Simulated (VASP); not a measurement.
# SiC4 (Im-3m) in VASP: a series of runs, part 2 of 2

VASP 6.6.1. The steps go on from the part before.

## Step 3: Relaxation of cell and atoms, PBE (species swapped into the MnGa4 type (Im-3m, No. 229))

Contents of INCAR:

```
SYSTEM = SiC4
PREC     = Accurate       ! precision mode
ENCUT    = 600            ! plane-wave cutoff, eV
EDIFF    = 1E-7           ! SCF threshold, eV
ISMEAR   = 0              ! smearing method
SIGMA    = 0.1            ! smearing width, eV
LREAL    = .FALSE.        ! projectors in reciprocal space
LASPH    = .TRUE.         ! aspherical terms in the spheres
NELM     = 80             ! most SCF steps
ALGO     = Normal         ! electronic algorithm
ISIF     = 3              ! what is computed and relaxed
LWAVE    = .FALSE.        ! write WAVECAR
LCHARG   = .FALSE.        ! write CHGCAR
GGA      = PE             ! functional
IBRION   = 2              ! ionic algorithm
NSW      = 100            ! ionic steps
EDIFFG   = -0.01          ! ionic threshold
```

Contents of KPOINTS:

```
Automatic mesh
0
G
  12 12 12
  0 0 0
```

Contents of POSCAR:

```
SiC4
1.0
   -2.1933300302      2.1933300302      2.1933300302
    2.1933300302     -2.1933300302      2.1933300302
    2.1933300302      2.1933300302     -2.1933300302
Si C
1 4
Direct
    0.0000000000      0.0000000000      0.0000000000
    0.0000000000      0.0000000000      0.5000000000
    0.0000000000      0.5000000000      0.0000000000
    0.5000000000      0.0000000000      0.0000000000
    0.5000000000      0.5000000000      0.5000000000
```

Potentials or basis: VASP PAW PBE potentials, release 64 (Si, C).

Run with:

```bash
$ cat potpaw_PBE.64/Si/POTCAR potpaw_PBE.64/C/POTCAR > POTCAR
$ mpirun -np 1 vasp_std > vasp.out
```

OUTCAR:

```text
SYSTEM = SiC4
   PREC = Accurate
   ENCUT = 600
   EDIFF = 1E-7
   ISMEAR = 0
   LREAL = .FALSE.
   LASPH = .TRUE.
   NELM = 80
   ISIF = 3
   GGA = PE
   IBRION = 2
   NSW = 100
   EDIFFG = -0.01

 ion  position               nearest neighbor table
   1  0.000  0.000  0.000-   2 1.90   3 1.90   4 1.90   5 1.90   2 1.90   3 1.90   4 1.90   5 1.90

   2  0.000  0.000  0.500-   1 1.90   1 1.90
   3  0.000  0.500  0.000-   1 1.90   1 1.90
   4  0.500  0.000  0.000-   1 1.90   1 1.90
   5  0.500  0.500  0.500-   1 1.90   1 1.90

  LATTYP: Found a body centered cubic cell.
 ALAT       =     4.3866600604

  Lattice vectors:

 A1 = (  -2.1933300302,   2.1933300302,   2.1933300302)
 A2 = (   2.1933300302,  -2.1933300302,   2.1933300302)
[... 284 lines left out ...]
      3       0.2433      2.00000
      4       0.2433      2.00000
      5       0.3918      2.00000
      6       0.3918      2.00000
      7       0.3918      2.00000
      8       4.0678      2.00000
      9       4.0678      2.00000
     10       4.0678      2.00000
     11       9.5675      0.00000
     12      11.7179      0.00000
     13      11.7179      0.00000
     14      11.7179      0.00000
[... 377 lines left out ...]
      1      -7.4660      2.00000
      2      -6.0038      2.00000
      3      -3.1511      2.00000
      4      -2.2091      2.00000
      5       1.5878      2.00000
      6       1.9821      2.00000
      7       5.8634      2.00000
      8       6.4704      2.00000
      9       6.5477      2.00000
     10       6.6951      2.00000
     11       8.2792      0.50453
     12       8.9119      0.00000
     13       9.2395      0.00000
     14      10.9951      0.00000

 [... further k-points ...]

------------------------ aborting loop because EDIFF is reached ----------------------------------------

  FORCE on cell =-STRESS in cart. coord.  units (eV):
  Direction    XX          YY          ZZ          XY          YZ          ZX
  --------------------------------------------------------------------------------------
  -------------------------------------------------------------------------------------
  Total        0.0011883      0.0011883      0.0011883      0.0000000     -0.0000000     -0.0000000
  in kB        0.0455244      0.0455244      0.0455244      0.0000000     -0.0000000     -0.0000000
  external PRESSURE =       0.0455244 kB  Pullay stress =       0.0000000 kB
[... 20 lines left out ...]
  FREE ENERGIE OF THE ION-ELECTRON SYSTEM (eV)
  ---------------------------------------------------
  free  energy   TOTEN  =       -28.7125718033 eV

  energy  without entropy=      -28.7046904424  energy(sigma->0) =      -28.70863112

 reached required accuracy - stopping structural energy minimisation
```

OSZICAR:

```text
N       E                     dE             d eps       ncg     rms          rms(c)
DAV:   1     0.581248916604E+02    0.58125E+02   -0.10904E+04  2016   0.145E+03
DAV:   2    -0.246811014112E+02   -0.82806E+02   -0.80424E+02  2640   0.223E+02
DAV:   3    -0.290684375261E+02   -0.43873E+01   -0.42578E+01  2760   0.474E+01
[... 24 lines left out ...]
DAV:   3    -0.287125737001E+02    0.63321E-04   -0.17562E-04  2130   0.864E-02    0.827E-03
DAV:   4    -0.287125727697E+02    0.93042E-06   -0.28153E-06  2836   0.128E-02    0.632E-03
DAV:   5    -0.287125720100E+02    0.75968E-06   -0.60546E-07  2304   0.493E-03    0.192E-03
DAV:   6    -0.287125718648E+02    0.14521E-06   -0.87342E-08  1356   0.222E-03    0.964E-04
DAV:   7    -0.287125718033E+02    0.61522E-07   -0.79718E-09  1230   0.857E-04
   3 F= -.28712572E+02 E0= -.28708631E+02  d E =-.205774E-02
```

Run time: 47 s. Hardware: 1 thread of Intel Xeon Platinum 8559C (Emerald Rapids), shared host; peak memory 0.19 GiB.

What came out:

```yaml
Free_energy: -28.7126 eV
Relaxed_volume: 8.36 Å³/atom
Relaxed_cell: a = 3.787 Å, b = 3.787 Å, c = 3.787 Å, α = 109.47°, β = 109.47°, γ = 109.47°
Space_group_after_relaxing_to_0.05_Å: Im-3m (No. 229)
Energy_gained_by_relaxing: 0.4 meV/atom
Ionic_steps: 3
Pressure_after_relaxing: 0.0 GPa
Band_gap_on_the_k_mesh: none (metal or under the smearing width)
```

The path:
```csv
step,energy change (eV),largest force (eV/Å),pressure (GPa),volume (Å³)
1,0.0000,0.0000,-1.70,42.21
2,-0.0017,0.0000,0.72,41.66
3,-0.0021,0.0000,0.00,41.82
```

Final structure:
```xyz
5
Lattice="-2.1866 2.1866 2.1866 2.1866 -2.1866 2.1866 2.1866 2.1866 -2.1866" Properties=species:S:1:pos:R:3 pbc="T T T"
Si    0.0000    0.0000    0.0000
C     1.0933    1.0933   -1.0933
C     1.0933   -1.0933    1.0933
C    -1.0933    1.0933    1.0933
C     1.0933    1.0933    1.0933
```

Levels at points of the mesh, in eV from the Fermi level:
```csv
k point,band 7,band 8,band 9,band 10,band 11,band 12,band 13,band 14
"(0.00, 0.00, 0.00)",-7.84,-4.16,-4.16,-4.16,1.34,3.49,3.49,3.49
"(0.50, 0.00, 0.00)",-2.67,-1.84,-1.67,-1.42,-0.09,1.03,1.26,3.03
"(0.50, 0.50, 0.50)",-3.26,-3.26,-3.26,-2.55,4.39,4.39,4.39,5.91
```

## Step 4: Single point, PBE (species swapped into the MnGa4 type (Im-3m, No. 229))

Contents of INCAR:

```
SYSTEM = SiC4
ALGO = Normal
EDIFF = 1E-6
ENCUT = 520
GGA = PE
ISIF = 2
ISMEAR = 0
LASPH = .TRUE.
LCHARG = .FALSE.
LREAL = .FALSE.
LWAVE = .FALSE.
NBANDS = 18
NELM = 80
PREC = Accurate
SIGMA = 0.1
```

Contents of KPOINTS:

```
k-points
0
G
  6 6 6
  0 0 0
```

Changes to POSCAR since step 3:

```diff
@@ -2,5 +2,5 @@
 1.0
-   -2.1933300302      2.1933300302      2.1933300302
-    2.1933300302     -2.1933300302      2.1933300302
-    2.1933300302      2.1933300302     -2.1933300302
+   -2.5326690600      2.5326690600      2.5326690600
+    2.5326690600     -2.5326690600      2.5326690600
+    2.5326690600      2.5326690600     -2.5326690600
 Si C
```

Run with:

```bash
$ cat potpaw_PBE.64/Si/POTCAR potpaw_PBE.64/C/POTCAR > POTCAR
$ mpirun -np 1 vasp_std > vasp.out
```

Run time: 9.3 s. Hardware: 1 thread of Intel Xeon Platinum 8559C (Emerald Rapids), shared host; peak memory 0.19 GiB.

Results (log left out):

```
Free energy            : -25.3745 eV
Pressure               : -32.6 GPa
Band gap on the k mesh : none (metal or under the smearing width)
```

Levels at points of the mesh, in eV from the Fermi level:
```tsv
k point	band 7	band 8	band 9	band 10	band 11	band 12	band 13	band 14
(0.00, 0.00, 0.00)	-5.27	-2.08	-2.08	-2.08	-0.97	2.57	2.57	2.57
(0.50, 0.00, 0.00)	-1.31	-1.14	-0.43	-0.41	-0.37	0.08	1.29	1.70
(0.50, 0.50, 0.50)	-4.37	-1.64	-1.64	-1.64	3.09	3.09	3.09	3.99
```

Caveat: the pressure on the cell as given is tens of GPa.

## Step 5: Summary

```tsv
task	cell	k mesh	cutoff (eV)	gap on the mesh (eV)	pressure (GPa)
single point	species swapped into the MnGa4 type (Im-3m, No. 229)	12 × 12 × 12	520	none	-0.2
relaxation of cell and atoms	relaxed from: species swapped into the MnGa4 type (Im-3m, No. 229)	12 × 12 × 12	600	none	0.0
single point	species swapped into the MnGa4 type (Im-3m, No. 229)	6 × 6 × 6	520	none	-32.6
```

Alike in all rows: level PBE; potentials or basis VASP PAW PBE potentials, release 64 (Si, C); no spin polarisation; smearing gaussian 0.1 eV.

Caveats: the pressure on the cell as given is tens of GPa (some runs).

Total energies depend on the potentials used, so only differences within one code and one set of settings carry meaning.
